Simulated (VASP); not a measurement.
# Cu5C2 in VASP: a series of runs

The runs below take Cu5C2 through relaxation of the atoms, with PBE+TS, PBE+D4.

Everything below comes from runs of VASP 6.6.1. Logs are shortened: lines on timing, memory, paths and dates and some standing lists are left out, and cuts for length are marked.

### 1 The slab as given

The cell holds a slab with vacuum, 7 atoms: a = 2.460 Å, b = 2.460 Å, c = 30.000 Å, α = 90.00°, β = 90.00°, γ = 60.00°.

### 2 Relaxation of the atoms, PBE+TS

The input, INCAR:

```
PREC = Accurate ; ENCUT = 450
EDIFF = 1E-7 ; ISMEAR = 0
SIGMA = 0.1 ; LREAL = False
LASPH = True ; NELM = 100
ALGO = Normal ; ISIF = 2
LWAVE = False ; LCHARG = False
GGA = PE ; IVDW = 2
IBRION = 2 ; NSW = 60
EDIFFG = -0.01
```

The input, KPOINTS:

```
Automatic mesh
0
Gamma
  14 14 1
```

The input, POSCAR:

```
Cu5C2
1.0
    2.4600000000      0.0000000000      0.0000000000
    1.2300000000      2.1304224933      0.0000000000
    0.0000000000      0.0000000000     30.0000000000
Cu C
5 2
Direct
    0.6666666667      0.6666666667      0.1333333333
    0.3333333333      0.3333333333      0.2029040408
    0.0000000000      0.0000000000      0.2724747482
    0.6666666667      0.6666666667      0.3420454556
    0.3333333333      0.3333333333      0.4116161631
    0.3333333333      0.3333333333      0.5182828297
    0.0000000000      0.0000000000      0.5182828297
```

Potentials or basis: VASP PAW PBE potentials, release 64 (Cu, C).

The run is started by

```sh
> cat potpaw_PBE.64/Cu/POTCAR potpaw_PBE.64/C/POTCAR > POTCAR
> mpirun -np 1 vasp_std > vasp.out
```

OUTCAR:

```text
PREC = Accurate
   ENCUT = 450
   EDIFF = 1E-7
   ISMEAR = 0
   LREAL = False
   LASPH = True
   NELM = 100
   ISIF = 2
   GGA = PE
   IVDW = 2
   IBRION = 2
   NSW = 60
   EDIFFG = -0.01
  IVDW =   2

 ion  position               nearest neighbor table
   1  0.667  0.667  0.133-   2 2.52   2 2.52   2 2.52
   2  0.333  0.333  0.203-   3 2.52   3 2.52   3 2.52   1 2.52   1 2.52   1 2.52
   3  0.000  0.000  0.272-   2 2.52   4 2.52   2 2.52   4 2.52   2 2.52   4 2.52
   4  0.667  0.667  0.342-   3 2.52   3 2.52   3 2.52   5 2.52   5 2.52   5 2.52
   5  0.333  0.333  0.412-   4 2.52   4 2.52   4 2.52
   6  0.333  0.333  0.518-   7 1.42   7 1.42   7 1.42
   7  0.000  0.000  0.518-   6 1.42   6 1.42   6 1.42

  LATTYP: Found a hexagonal cell.
 ALAT       =     2.4600000000
 C/A-ratio  =    12.1951219513

  Lattice vectors:

 A1 = (  -1.2300000000,  -2.1304224933,   0.0000000000)
 A2 = (   2.4600000000,   0.0000000000,   0.0000000000)
 A3 = (   0.0000000000,   0.0000000000,  30.0000000000)

Analysis of symmetry for initial positions (statically):
=====================================================================
 Subroutine PRICEL returns:
 Original cell was already a primitive cell.

 Routine SETGRP: Setting up the symmetry group for a
 hexagonal supercell.

 Subroutine GETGRP returns: Found  6 space group operations
 (whereof  6 operations were pure point group operations)
 out of a pool of 24 trial point group operations.

The static configuration has the point symmetry C_3v.

Analysis of symmetry for dynamics (positions and initial velocities):
=====================================================================
 Subroutine PRICEL returns:
 Original cell was already a primitive cell.

 Routine SETGRP: Setting up the symmetry group for a
 hexagonal supercell.

 Subroutine GETGRP returns: Found  6 space group operations
 (whereof  6 operations were pure point group operations)
 out of a pool of 24 trial point group operations.

The dynamic configuration has the point symmetry C_3v.

 Subroutine INISYM returns: Found  6 space group operations
 (whereof  6 operations are pure point group operations),
 and found     1 'primitive' translations

----------------------------------------------------------------------------------------

                                     Primitive cell

  volume of cell :     157.2252

  direct lattice vectors                    reciprocal lattice vectors
     2.460000000  0.000000000  0.000000000     0.406504065 -0.234695231  0.000000000
     1.230000000  2.130422493  0.000000000     0.000000000  0.469390463  0.000000000
     0.000000000  0.000000000 30.000000000     0.000000000  0.000000000  0.033333333

  length of vectors
     2.460000000  2.460000000 30.000000000     0.469390463  0.469390463  0.033333333

  position of ions in fractional coordinates (direct lattice)
     0.666666667  0.666666667  0.133333333
     0.333333333  0.333333333  0.202904041
     0.000000000  0.000000000  0.272474748
     0.666666667  0.666666667  0.342045456
     0.333333333  0.333333333  0.411616163
     0.333333333  0.333333333  0.518282830
     0.000000000  0.000000000  0.518282830

  ion indices of the primitive-cell ions
   primitive index   ion index
                 1           1
                 2           2
                 3           3
                 4           4
                 5           5
                 6           6
                 7           7

----------------------------------------------------------------------------------------

 KPOINTS: Automatic mesh

Automatic generation of k-mesh.
 Grid dimensions read from file:
 generate k-points for:   14   14    1

 Generating k-lattice:

  Cartesian coordinates                     Fractional coordinates (reciprocal lattice)
     0.029036005 -0.016763945  0.000000000     0.071428571  0.000000000  0.000000000
     0.000000000  0.033527890  0.000000000     0.000000000  0.071428571  0.000000000
     0.000000000  0.000000000  0.033333333     0.000000000  0.000000000  1.000000000

  Length of vectors
     0.033527890  0.033527890  0.033333333

  Shift w.r.t. Gamma in fractional coordinates (k-lattice)
     0.000000000  0.000000000  0.000000000

 Subroutine IBZKPT returns following result:
 ===========================================

 Found     24 irreducible k-points:

 Following reciprocal coordinates:
            Coordinates               Weight
  0.000000  0.000000  0.000000      1.000000
  0.071429  0.000000  0.000000      6.000000
  0.142857  0.000000  0.000000      6.000000
  0.214286  0.000000  0.000000      6.000000
  0.285714  0.000000  0.000000      6.000000
  0.357143  0.000000  0.000000      6.000000
[... 16 lines left out ...]
 -0.428571  0.285714  0.000000      6.000000
 -0.357143  0.285714  0.000000      6.000000
   k-points           NKPTS =     24   k-points in BZ     NKDIM =     24   number of bands    NBANDS=     37
   number of dos      NEDOS =    301   number of ions     NIONS =      7
   total plane-waves  NPLWV =  68040
   dimension x,y,z NGX =    18 NGY =   18 NGZ =  210
   dimension x,y,z NGXF=    36 NGYF=   36 NGZF=  420
   ions per type =               5   2
   NGX,Y,Z   is equivalent  to a cutoff of  12.16, 12.16, 11.64 a.u.
   NGXF,Y,Z  is equivalent  to a cutoff of  24.33, 24.33, 23.27 a.u.
 SYSTEM =  unknown system
   PREC   = accura    normal or accurate (medium, high low for compatibility)
   ISTART =      0    job   : 0-new  1-cont  2-samecut
   ICHARG =      2    charge: 1-file 2-atom 10-const
   ISPIN  =      1    spin polarized calculation?
   LNONCOLLINEAR =      F non collinear calculations
   LSORBIT =      F    spin-orbit coupling
   LASPH  =      T    aspherical Exc in radial PAW
   ENCUT  =  450.0 eV  33.07 Ry    5.75 a.u.   4.25  4.25 51.89*2*pi/ulx,y,z
   NELM   =    100;   NELMIN=  2; NELMDL= -5     # of ELM steps
   EDIFF  = 0.1E-06   stopping-criterion for ELM
   LREAL  =      F    real-space projection
   EDIFFG = -.1E-01   stopping-criterion for IOM
   NSW    =     60    number of steps for IOM
   IBRION =      2    ionic relax: 0-MD 1-quasi-New 2-CG
   NFREE  =      1    steps in history (QN), initial steepest desc. (CG)
   ISIF   =      2    stress and relaxation
   ISYM   =      2    0-nonsym 1-usesym 2-fastsym
   POTIM  = 0.5000    time-step for ionic-motion
   TEBEG  =    0.0;   TEEND  =   0.0 temperature during run
   PSTRESS=    0.0 pullay stress
   NELECT =      63.0000    total number of electrons
   NUPDOWN=      -1.0000    fix difference up-down
   EMIN   =  10.00;   EMAX   =-10.00  energy-range for DOS
   EFERMI =   0.00;   METHOD = LEGACY
   ISMEAR =     0;   SIGMA  =   0.10  broadening in eV -4-tet -1-fermi 0-gaus
   EFERMI_NEDOS =   21; number of points for ismear=-14 and -15
   IALGO  =     38    algorithm
   IMIX   =      4    mixing-type and parameters
     AMIX     =   0.40;   BMIX     =  1.00
     AMIX_MAG =   1.60;   BMIX_MAG =  1.00
  volume/ion in A,a.u.               =      22.46       151.57
  Fermi-wavevector in a.u.,A,eV,Ry     =   1.206927  2.280761 19.819234  1.456673
  Thomas-Fermi vector in A             =   2.342580
   LORBIT       =      0    0 simple, 1 ext, 2 COOP (PROOUT), +10 PAW based schemes
   GGA     = PE    functional components
   LHFCALC =     F    Hartree Fock is set to
   AEXX    =    0.0000 exact exchange contribution
   IVDW    =     2    specifies the selected vdW correction
   LEPSILON=     F    determine dielectric tensor
   LRPA    =     F    only Hartree local field effects (RPA)
 conjugate gradient relaxation of ions
 non-spin polarized calculation
 Gauss-broadening in eV      SIGMA  =   0.10
  energy-cutoff  :      450.00
  volume of cell :      157.23
 maximum number of plane-waves:      3469
 NGX is ok and might be reduce to    18
   NGX =  9   NGY =  9   NGZ =103

--------------------------------------- Ionic step        1  -------------------------------------------

 number of electron      62.9999966 magnetization

 Free energy of the ion-electron system (eV)
  ---------------------------------------------------
  ext. energy  EPLUGINS =         0.00000000
  ---------------------------------------------------
  free energy    TOTEN  =       -35.95650617 eV

  energy without entropy =      -35.94629835  energy(sigma->0) =      -35.95140226

------------------------ aborting loop because EDIFF is reached ----------------------------------------

  Tkatchenko/Scheffler method for vdW energy calculation

  Number of pair interactions contributing to vdW energy:   94388

  Edisp (eV):   -2.77289

  FORCE on cell =-STRESS in cart. coord.  units (eV):
  Direction    XX          YY          ZZ          XY          YZ          ZX
  --------------------------------------------------------------------------------------
  -------------------------------------------------------------------------------------
  Total       1.31559     1.31559    -0.25438     0.00000     0.00000     0.00000
  in kB      13.40633    13.40633    -2.59222     0.00000     0.00000     0.00000
  external pressure =        8.07 kB  Pullay stress =        0.00 kB
[... 116 lines left out ...]
  FREE ENERGIE OF THE ION-ELECTRON SYSTEM (eV)
  ---------------------------------------------------
  free  energy   TOTEN  =       -38.7314436214 eV

  energy  without entropy=      -38.7211996061  energy(sigma->0) =      -38.72632161

[... ionic steps 4 to 18 ...]

--------------------------------------- Ionic step       19  -------------------------------------------

 number of electron      62.9999965 magnetization

------------------------ aborting loop because EDIFF is reached ----------------------------------------

  Tkatchenko/Scheffler method for vdW energy calculation

  Number of pair interactions contributing to vdW energy:   94430
[... 83 lines left out ...]
  energy  without entropy=      -38.7233075975  energy(sigma->0) =      -38.72840678

--------------------------------------- Ionic step       21  -------------------------------------------

 number of electron      62.9999966 magnetization

 Free energy of the ion-electron system (eV)
  ---------------------------------------------------
  ext. energy  EPLUGINS =         0.00000000
  ---------------------------------------------------
  free energy    TOTEN  =       -35.96742820 eV

  energy without entropy =      -35.95722657  energy(sigma->0) =      -35.96232738

 E-fermi :   1.0523     XC(G=0):  -6.3218

 val. band max:        1.0423304069   @ k =   0.5000   0.2143   0.0000
 cond. band min:       1.1661938217   @ k =   0.4286   0.0000   0.0000
 fundamental gap:      0.1238634148
 Fermi energy:         1.0522771275

 k-point     1 :       0.0000    0.0000    0.0000
  band No.  band energies     occupation
      1     -18.6527      2.00000
      2      -8.5729      2.00000
      3      -7.6640      2.00000
      4      -6.8880      2.00000
      5      -6.2470      2.00000
      6      -5.0484      2.00000
[... 949 lines left out ...]
     36       6.5763      0.00000
     37       6.8154      0.00000

------------------------ aborting loop because EDIFF is reached ----------------------------------------

  Hirshfeld charges:
            ion         q(e)
   ------------------------------
      1     Cu      -0.00681083
      2     Cu       0.00634106
      3     Cu      -0.00249520
      4     Cu       0.00574726
      5     Cu       0.00322480
      6     C       -0.00358195
      7     C       -0.00242513

  Tkatchenko/Scheffler method for vdW energy calculation

  Number of pair interactions contributing to vdW energy:   94388
[... 32 lines left out ...]
  FREE ENERGIE OF THE ION-ELECTRON SYSTEM (eV)
  ---------------------------------------------------
  free  energy   TOTEN  =       -38.7335423193 eV

  energy  without entropy=      -38.7233406904  energy(sigma->0) =      -38.72844150

 reached required accuracy - stopping structural energy minimisation
```

It took 42 min on 1 thread of Intel Xeon Platinum 8259CL at 2.50GHz (Skylake/Cascade Lake), shared host; peak memory 0.3 GiB.

Results:

| Quantity | Value |
| --- | --- |
| Free energy | -38.7335 eV |
| Energy gained by relaxing | 0.6 meV/atom |
| Ionic steps | 21 |
| Largest force after relaxing | 0.008 eV/Å |
| Band gap on the k mesh | none (metal or under the smearing width) |
| Hirshfeld charges | Cu -0.01, +0.01, -0.00, +0.00; C -0.00 e |
| Dispersion energy per atom | -0.395 eV |

Forces in eV/Å, atoms in the order of the input:
```
Cu   0.000  0.000  0.006
Cu   0.000  0.000 -0.006
Cu   0.000  0.000  0.002
Cu   0.000  0.000 -0.008
Cu   0.000  0.000  0.003
C    0.000  0.000  0.008
C    0.000  0.000 -0.005
```

The path:
```csv
step,energy change (eV),largest force (eV/Å),pressure (GPa)
1,0.0000,0.1572,0.81
2,-0.0017,0.0741,0.79
3,-0.0020,0.1004,0.78
4,-0.0024,0.0585,0.79
5,-0.0024,0.0508,0.79
6,-0.0024,0.0511,0.79
7,-0.0026,0.0408,0.82
8,-0.0028,0.0421,0.88
9,-0.0027,0.0521,0.90
10,-0.0029,0.0205,0.93
11,-0.0029,0.0415,0.96
12,-0.0030,0.0222,0.96
13,-0.0031,0.0345,0.97
14,-0.0032,0.0330,0.96
15,-0.0032,0.0451,0.96
16,-0.0033,0.0432,0.95
17,-0.0035,0.0376,0.92
18,-0.0038,0.0292,0.88
19,-0.0040,0.0370,0.78
20,-0.0041,0.0128,0.77
21,-0.0041,0.0076,0.76
```

Final structure:
```
Cu C
1.0
     2.46000    0.00000    0.00000
     1.23000    2.13042    0.00000
     0.00000    0.00000   30.00000
Cu C
5 2
Direct
  0.66667 0.66667 0.13218
  0.33333 0.33333 0.20246
  0.00000 0.00000 0.27153
  0.66667 0.66667 0.34054
  0.33333 0.33333 0.41042
  0.33333 0.33333 0.52086
  0.00000 0.00000 0.52094
```

Caveat: the cutoff is under 1.25 times the usual one of these potentials, so pressure, stress and relaxed cells hold a basis-set (Pulay) error; atom-pairwise D2, TS and ULG terms overbind metals.

### 3 Relaxation of the atoms, PBE+D4

The input, INCAR:

```
SYSTEM = Cu5C2
ALGO = Fast
EDIFF = 1E-6
EDIFFG = -0.01
ENCUT = 450
GGA = PE
IBRION = 2
ISIF = 2
ISMEAR = 0
IVDW = 13
LASPH = .TRUE.
LCHARG = .FALSE.
LREAL = .FALSE.
LWAVE = .FALSE.
NELM = 60
NSW = 40
PREC = Accurate
SIGMA = 0.1
```

The input, KPOINTS:

```
k-points
0
G
  14 14 1
  0 0 0
```

POSCAR is that of step 2.

Potentials or basis: VASP PAW PBE potentials, release 64 (Cu, C).

The run is started by

```sh
> cat potpaw_PBE.64/Cu/POTCAR potpaw_PBE.64/C/POTCAR > POTCAR
> mpirun -np 1 vasp_std > vasp.out
```

Run time: 16 min. Hardware: 1 thread of Intel Xeon Platinum 8488C (Sapphire Rapids), shared host; peak memory 0.31 GiB.

The run converged. Its results:

```
Free energy                  : -38.8553 eV
Energy gained by relaxing    : 0.3 meV/atom
Ionic steps                  : 18
Largest force after relaxing : 0.010 eV/Å
Band gap on the k mesh       : none (metal or under the smearing width)
Dispersion energy per atom   : -0.413 eV
```

Forces on the atoms (eV/Å):
```
Cu   0.000  0.000  0.001
Cu   0.000  0.000 -0.003
Cu   0.000  0.000 -0.006
Cu   0.000  0.000 -0.008
Cu   0.000  0.000 -0.003
C    0.000  0.000  0.009
C    0.000  0.000  0.010
```

The path:
| step | energy change (eV) | largest force (eV/Å) | pressure (GPa) |
| --- | --- | --- | --- |
| 1 | 0.0000 | 0.1060 | 1.73 |
| 2 | -0.0010 | 0.0688 | 1.70 |
| 3 | -0.0013 | 0.0454 | 1.68 |
| 4 | -0.0011 | 0.0824 | 1.61 |
| 5 | -0.0013 | 0.0381 | 1.65 |
| 6 | -0.0015 | 0.0359 | 1.63 |
| 7 | -0.0015 | 0.0529 | 1.57 |
| 8 | -0.0017 | 0.0410 | 1.63 |
| 9 | -0.0020 | 0.0138 | 1.53 |
| 10 | -0.0016 | 0.0875 | 1.41 |
| 11 | -0.0020 | 0.0360 | 1.49 |
| 12 | -0.0021 | 0.0164 | 1.47 |
| 13 | -0.0021 | 0.0136 | 1.50 |
| 14 | -0.0021 | 0.0175 | 1.45 |
| 15 | -0.0021 | 0.0136 | 1.46 |
| 16 | -0.0021 | 0.0171 | 1.45 |
| 17 | -0.0021 | 0.0142 | 1.47 |
| 18 | -0.0021 | 0.0100 | 1.47 |

Final structure:
```
Cu C
1.0
     2.46000    0.00000    0.00000
     1.23000    2.13042    0.00000
     0.00000    0.00000   30.00000
Cu C
5 2
Direct
  0.66667 0.66667 0.13228
  0.33333 0.33333 0.20266
  0.00000 0.00000 0.27248
  0.66667 0.66667 0.34221
  0.33333 0.33333 0.41230
  0.33333 0.33333 0.51849
  0.00000 0.00000 0.51852
```

Levels at points of the mesh, in eV from the Fermi level:
```csv
k point,band 29,band 30,band 31,band 32,band 33,band 34,band 35,band 36
"(0.00, 0.00, 0.00)",-1.96,-1.73,-1.73,-1.66,-1.66,-1.14,-0.55,3.53
"(0.50, 0.00, 0.00)",-1.28,-0.40,0.52,1.10,1.37,1.62,1.78,4.70
```

Caveat: the cutoff is under 1.25 times the usual one of these potentials, so pressure, stress and relaxed cells hold a basis-set (Pulay) error.
